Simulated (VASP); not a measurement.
# RbTbSe2 (P1) in VASP: single point with PBE

Aim: the single point of RbTbSe2 with PBE.

All numbers are computed with VASP 6.6.1; they aren't measurements. Logs are shortened: lines on timing, memory, paths and dates and some standing lists are left out, and cuts for length are marked.

**1. The cell of the first run**

The typed cell holds 4 atoms: a = 4.152 Å, b = 4.155 Å, c = 8.115 Å, α = 104.87°, β = 104.86°, γ = 59.85°.

**2. Single point, PBE, collinear spin, ferromagnetic start**

The input, INCAR:

```
SYSTEM = RbTbSe2
ALGO     = Normal         ! electronic algorithm
EDIFF    = 1E-6           ! SCF threshold, eV
ENCUT    = 520            ! plane-wave cutoff, eV
GGA      = PE             ! functional
ISIF     = 2              ! what is computed and relaxed
ISMEAR   = -1             ! smearing method
ISPIN    = 2              ! spin polarisation
LASPH    = .True.         ! aspherical terms in the spheres
LCHARG   = .False.        ! write CHGCAR
LMAXMIX  = 6              ! l up to which the mixer works
LORBIT   = 11             ! projections on sites
LREAL    = .False.        ! projectors in reciprocal space
LWAVE    = .False.        ! write WAVECAR
MAGMOM   = 0.02 0.02 6.44 0 ! initial moments
NBANDS   = 32             ! bands
NELM     = 150            ! most SCF steps
PREC     = Accurate       ! precision mode
SIGMA    = 0.0373         ! smearing width, eV
```

The input, KPOINTS:

```
Automatic mesh
0
Gamma
  5 5 3
  0.5 0 0
```

The input, POSCAR:

```
RbTbSe2
1.0
    2.0706170000      3.5989150000     -0.0002820000
   -2.0733870000      3.6005150000     -0.0007290000
    0.0017580000     -2.4009000000      7.7521970000
Se Tb Rb
2 1 1
Direct
    0.2485810000      0.2282350000      0.6830370000
    0.7301400000      0.7478750000      0.2871930000
    0.5184250000      0.4841700000      0.4986940000
    0.0092030000      0.9714420000      0.0252790000
```

Potentials or basis: VASP PAW PBE potentials, release 64 (Se, Tb, Rb_sv).

Launch:

```
$ cat potpaw_PBE.64/Se/POTCAR potpaw_PBE.64/Tb/POTCAR potpaw_PBE.64/Rb_sv/POTCAR > POTCAR
$ mpirun -np 1 vasp_std > vasp.out
```

OUTCAR:

```text
SYSTEM = RbTbSe2
   EDIFF = 1E-6
   ENCUT = 520
   GGA = PE
   ISIF = 2
   ISMEAR = -1
   ISPIN = 2
   LASPH = .True.
   LORBIT = 11
   LREAL = .False.
   NELM = 150
   PREC = Accurate

 ion  position               nearest neighbor table
   1  0.249  0.228  0.683-   3 2.74   3 2.80   3 2.84   4 3.49   4 3.53   4 3.72
   2  0.730  0.748  0.287-   3 2.76   3 2.91   4 3.05   3 3.06   4 3.18   4 3.20
   3  0.518  0.484  0.499-   1 2.74   2 2.76   1 2.80   1 2.84   2 2.91   2 3.06   4 4.34   4 4.35
                             4 4.46   4 4.66
   4  0.009  0.971  0.025-   2 3.05   2 3.18   2 3.20   1 3.49   1 3.53   1 3.72   3 4.34   3 4.35
                             3 4.46   3 4.66

  LATTYP: Found a triclinic cell.
 ALAT       =     7.1994306039
 B/A-ratio  =     0.5767213074
 C/A-ratio  =     1.1268536690
 COS(alpha) =     0.0007592897
 COS(beta)  =     0.1478327480
 COS(gamma) =     0.8665851898

  Lattice vectors:

 A1 = (   0.0027700000,  -7.1994300000,   0.0010110000)
 A2 = (  -2.0706170000,  -3.5989150000,   0.0002820000)
 A3 = (   2.0716290000,  -1.1996150000,  -7.7514680000)

Analysis of symmetry for initial positions (statically):
=====================================================================
 Subroutine PRICEL returns:
 Original cell was already a primitive cell.

 Routine SETGRP: Setting up the symmetry group for a
 triclinic supercell.

 Subroutine GETGRP returns: Found  1 space group operations
 (whereof  1 operations were pure point group operations)
 out of a pool of  2 trial point group operations.

The static configuration has the point symmetry C_1 .

Analysis of symmetry for dynamics (positions and initial velocities):
=====================================================================
 Subroutine PRICEL returns:
 Original cell was already a primitive cell.

 Routine SETGRP: Setting up the symmetry group for a
 triclinic supercell.

 Subroutine GETGRP returns: Found  1 space group operations
 (whereof  1 operations were pure point group operations)
 out of a pool of  2 trial point group operations.

The dynamic configuration has the point symmetry C_1 .

Analysis of structural, dynamic, and magnetic symmetry:
=====================================================================
 Subroutine PRICEL returns:
 Original cell was already a primitive cell.

 Routine SETGRP: Setting up the symmetry group for a
 triclinic supercell.

 Subroutine GETGRP returns: Found  1 space group operations
 (whereof  1 operations were pure point group operations)
 out of a pool of  2 trial point group operations.

The overall configuration has the point symmetry C_1 .

 Subroutine INISYM returns: Found  1 space group operations
 (whereof  1 operations are pure point group operations),
 and found     1 'primitive' translations

----------------------------------------------------------------------------------------

                                     Primitive cell

  volume of cell :     115.6363

  direct lattice vectors                    reciprocal lattice vectors
     2.070617000  3.598915000 -0.000282000     0.241361538  0.138998787  0.042993989
    -2.073387000  3.600515000 -0.000729000    -0.241263556  0.138813103  0.043045929
     0.001758000 -2.400900000  7.752197000    -0.000013908  0.000018110  0.129001302

  length of vectors
     4.152065030  4.154833625  8.115471781     0.281823594  0.281656054  0.129001304

  position of ions in fractional coordinates (direct lattice)
     0.248581000  0.228235000  0.683037000
     0.730140000  0.747875000  0.287193000
     0.518425000  0.484170000  0.498694000
     0.009203000  0.971442000  0.025279000

  ion indices of the primitive-cell ions
   primitive index   ion index
                 1           1
                 2           2
                 3           3
                 4           4

----------------------------------------------------------------------------------------

 KPOINTS: Automatic mesh

Automatic generation of k-mesh.
 Grid dimensions read from file:
 generate k-points for:    5    5    3

 Generating k-lattice:

  Cartesian coordinates                     Fractional coordinates (reciprocal lattice)
     0.048272308  0.027799757  0.008598798     0.200000000  0.000000000  0.000000000
    -0.048252711  0.027762621  0.008609186     0.000000000  0.200000000  0.000000000
    -0.000004636  0.000006037  0.043000434     0.000000000  0.000000000  0.333333333

  Length of vectors
     0.056364719  0.056331211  0.043000435

  Shift w.r.t. Gamma in fractional coordinates (k-lattice)
     0.500000000  0.000000000  0.000000000

 Subroutine IBZKPT returns following result:
 ===========================================

 Found     38 irreducible k-points:

 Following reciprocal coordinates:
            Coordinates               Weight
  0.100000 -0.000000  0.000000      2.000000
  0.300000 -0.000000  0.000000      2.000000
  0.500000 -0.000000  0.000000      1.000000
  0.100000  0.200000  0.000000      2.000000
  0.300000  0.200000  0.000000      2.000000
  0.500000  0.200000  0.000000      2.000000
[... 16 lines left out ...]
 -0.100000  0.200000  0.333333      2.000000
  0.100000  0.400000  0.333333      2.000000
 [... further k-points ...]
   k-points           NKPTS =     38   k-points in BZ     NKDIM =     38   number of bands    NBANDS=     32
   number of dos      NEDOS =    301   number of ions     NIONS =      4
   total plane-waves  NPLWV =  61440
   dimension x,y,z NGX =    32 NGY =   32 NGZ =   60
   dimension x,y,z NGXF=    64 NGYF=   64 NGZF=  120
   ions per type =               2   1   1
   NGX,Y,Z   is equivalent  to a cutoff of  12.81, 12.80, 12.29 a.u.
   NGXF,Y,Z  is equivalent  to a cutoff of  25.63, 25.61, 24.58 a.u.
 SYSTEM =  RbTbSe2
   PREC   = accura    normal or accurate (medium, high low for compatibility)
   ISTART =      0    job   : 0-new  1-cont  2-samecut
   ICHARG =      2    charge: 1-file 2-atom 10-const
   ISPIN  =      2    spin polarized calculation?
   LNONCOLLINEAR =      F non collinear calculations
   LSORBIT =      F    spin-orbit coupling
   LASPH  =      T    aspherical Exc in radial PAW
   ENCUT  =  520.0 eV  38.22 Ry    6.18 a.u.   7.72  7.73 15.09*2*pi/ulx,y,z
   NELM   =    150;   NELMIN=  2; NELMDL= -5     # of ELM steps
   EDIFF  = 0.1E-05   stopping-criterion for ELM
   LREAL  =      F    real-space projection
   EDIFFG = 0.1E-04   stopping-criterion for IOM
   NSW    =      0    number of steps for IOM
   IBRION =     -1    ionic relax: 0-MD 1-quasi-New 2-CG
   NFREE  =      0    steps in history (QN), initial steepest desc. (CG)
   ISIF   =      2    stress and relaxation
   ISYM   =      2    0-nonsym 1-usesym 2-fastsym
   POTIM  = 0.5000    time-step for ionic-motion
   TEBEG  =    0.0;   TEEND  =   0.0 temperature during run
   PSTRESS=    0.0 pullay stress
   NELECT =      40.0000    total number of electrons
   NUPDOWN=      -1.0000    fix difference up-down
   EMIN   =  10.00;   EMAX   =-10.00  energy-range for DOS
   EFERMI =   0.00;   METHOD = LEGACY
   ISMEAR =    -1;   SIGMA  =   0.04  broadening in eV -4-tet -1-fermi 0-gaus
   EFERMI_NEDOS =   21; number of points for ismear=-14 and -15
   IALGO  =     38    algorithm
   IMIX   =      4    mixing-type and parameters
     AMIX     =   0.40;   BMIX     =  1.00
     AMIX_MAG =   1.60;   BMIX_MAG =  1.00
  volume/ion in A,a.u.               =      28.91       195.09
  Fermi-wavevector in a.u.,A,eV,Ry     =   1.149203  2.171679 17.968776  1.320668
  Thomas-Fermi vector in A             =   2.285874
   LORBIT       =     11    0 simple, 1 ext, 2 COOP (PROOUT), +10 PAW based schemes
   GGA     = PE    functional components
   LHFCALC =     F    Hartree Fock is set to
   AEXX    =    0.0000 exact exchange contribution
   IVDW    =     0    specifies the selected vdW correction
   LEPSILON=     F    determine dielectric tensor
   LRPA    =     F    only Hartree local field effects (RPA)
 spin polarized calculation
  energy-cutoff  :      520.00
  volume of cell :      115.64
 maximum number of plane-waves:      3132
   NGX = 15   NGY = 15   NGZ = 31

 number of electron      40.0000003 magnetization       5.9999606

 Free energy of the ion-electron system (eV)
  ---------------------------------------------------
  ext. energy  EPLUGINS =         0.00000000
  ---------------------------------------------------
  free energy    TOTEN  =       -24.03846596 eV

  energy without entropy =      -24.03692968  energy(sigma->0) =      -24.03769782

 E-fermi :   2.5267     XC(G=0):  -9.0478

 val. band max:        2.3276029800   @ k =  -0.3000   0.4000  -0.0000
 cond. band min:       2.7284965312   @ k =   0.5000  -0.0000   0.0000
 fundamental gap:      0.4008935512
 Fermi energy:         2.5267173715

 spin component 1

 k-point     1 :       0.1000   -0.0000    0.0000
  band No.  band energies     occupation
      1     -43.4742      1.00000
      2     -24.2658      1.00000
      3     -20.1110      1.00000
      4     -20.0209      1.00000
      5     -20.0041      1.00000
      6     -10.1856      1.00000
[... 24 lines left out ...]
     31       8.0772      0.00000
     32       8.8990      0.00000

 k-point     2 :       0.3000   -0.0000    0.0000
  band No.  band energies     occupation
      1     -43.4709      1.00000
      2     -24.2427      1.00000
      3     -20.1289      1.00000
      4     -20.0790      1.00000
      5     -20.0256      1.00000
      6      -9.9958      1.00000
[... 24 lines left out ...]
     31       8.7395      0.00000
     32       9.3762      0.00000
[... 733 lines left out ...]
     31       8.1524      0.00000
     32       9.0921      0.00000

 k-point    24 :       0.1000    0.4000    0.3333
  band No.  band energies     occupation
      1     -43.4698      1.00000
      2     -24.2363      1.00000
      3     -20.1554      1.00000
      4     -20.0682      1.00000
      5     -20.0431      1.00000
      6      -9.8787      1.00000
[... 24 lines left out ...]
     31       8.6680      0.00000
     32       9.0464      0.00000

 [... further k-points ...]

 spin component 2

 k-point     1 :       0.1000   -0.0000    0.0000
  band No.  band energies     occupation
      1     -40.8591      1.00000
      2     -24.2643      1.00000
      3     -18.3054      1.00000
      4     -18.1662      1.00000
      5     -18.1437      1.00000
      6     -10.1326      1.00000
[... 24 lines left out ...]
     31       8.2741      0.00000
     32       9.0275      0.00000

 k-point     2 :       0.3000   -0.0000    0.0000
  band No.  band energies     occupation
      1     -40.8546      1.00000
      2     -24.2413      1.00000
      3     -18.3212      1.00000
      4     -18.2520      1.00000
      5     -18.1710      1.00000
      6      -9.9467      1.00000
[... 24 lines left out ...]
     31       8.9052      0.00000
     32       9.6304      0.00000
[... 733 lines left out ...]
     31       8.3246      0.00000
     32       9.3115      0.00000

 k-point    24 :       0.1000    0.4000    0.3333
  band No.  band energies     occupation
      1     -40.8531      1.00000
      2     -24.2349      1.00000
      3     -18.3548      1.00000
      4     -18.2395      1.00000
      5     -18.1943      1.00000
      6      -9.8298      1.00000
[... 24 lines left out ...]
     31       8.9831      0.00000
     32       9.2977      0.00000

 [... further k-points ...]

------------------------ aborting loop because EDIFF is reached ----------------------------------------

  FORCE on cell =-STRESS in cart. coord.  units (eV):
  Direction    XX          YY          ZZ          XY          YZ          ZX
  --------------------------------------------------------------------------------------
  -------------------------------------------------------------------------------------
  Total        3.3438965      4.3001297      4.0031556      0.1975319     -1.3389348      0.1419233
  in kB       46.3307455     59.5796592     55.4649880      2.7368663    -18.5513661      1.9663917
  external PRESSURE =      53.7917976 kB  Pullay stress =       0.0000000 kB

 VOLUME and BASIS-vectors are now :
 -----------------------------------------------------------------------------
  energy-cutoff  :      520.00
  volume of cell :      115.64
      direct lattice vectors                 reciprocal lattice vectors
     2.070617000  3.598915000 -0.000282000     0.241361538  0.138998787  0.042993989
    -2.073387000  3.600515000 -0.000729000    -0.241263556  0.138813103  0.043045929
     0.001758000 -2.400900000  7.752197000    -0.000013908  0.000018110  0.129001302

 POSITION                                       TOTAL-FORCE (eV/Angst)
 -----------------------------------------------------------------------------------
      0.04270      0.07648      5.29480         0.042438     -0.509822      0.867898
     -0.03829      4.63093      2.22563         0.378399      0.702600      0.440539
      0.07046      2.41171      3.86547        -0.202706     -0.170551     -0.334142
     -1.99507      3.47012      0.19526        -0.218131     -0.022228     -0.974295
 -----------------------------------------------------------------------------------
    total drift:                                0.000260     -0.000017      0.001309

  FREE ENERGIE OF THE ION-ELECTRON SYSTEM (eV)
  ---------------------------------------------------
  free  energy   TOTEN  =       -24.0384659646 eV

  energy  without entropy=      -24.0369296754  energy(sigma->0) =      -24.03769782

 total charge

# of ion       s       p       d       f       tot
--------------------------------------------------
    1        1.441   2.493   0.012   0.000   3.945
    2        1.441   2.496   0.011   0.000   3.948
    3        2.038   5.665   0.478   8.076  16.258
    4        1.949   5.346   0.047   0.000   7.342
--------------------------------------------------
tot          6.869  16.001   0.547   8.076  31.493

 magnetization (x)

# of ion       s       p       d       f       tot
--------------------------------------------------
    1       -0.001   0.014   0.001   0.000   0.015
    2       -0.000   0.015   0.001   0.000   0.016
    3       -0.002  -0.053   0.047   5.766   5.758
    4        0.000   0.000   0.001   0.000   0.001
--------------------------------------------------
tot         -0.003  -0.023   0.050   5.766   5.790
```

Run time: 25 min. Hardware: 1 thread of Intel Xeon Platinum 8259CL at 2.50GHz (Skylake/Cascade Lake), shared host; peak memory 0.46 GiB.

What came out:

```yaml
Free_energy: -24.0385 eV
Pressure: 5.4 GPa
Largest_force: 1.007 eV/Å
Band_gap_on_the_k_mesh: 0.40 eV
Net_moment: 6.00 μB per cell
Site_moments: Se +0.01, +0.02; Tb +5.76; Rb +0.00 μB
Valence_electrons_inside_the_program's_atomic_spheres: Se 3.94, 3.95; Tb 16.26; Rb 7.34
```

Forces on the atoms (eV/Å):
```
Se   0.042 -0.510  0.868
Se   0.378  0.703  0.441
Tb  -0.203 -0.171 -0.334
Rb  -0.218 -0.022 -0.974
```

Caveat: the magnetic or orbital state may not be the lowest; the cell stands under pressure; spin-orbit coupling is left out, which moves the levels of the heavy elements; a shifted mesh leaves out Γ, where band edges can lie; semilocal functionals describe open f shells poorly, which spoils levels, moments and volumes; forces of over 1 eV/Å act on the atoms, so gaps and moduli don't describe the material at rest.
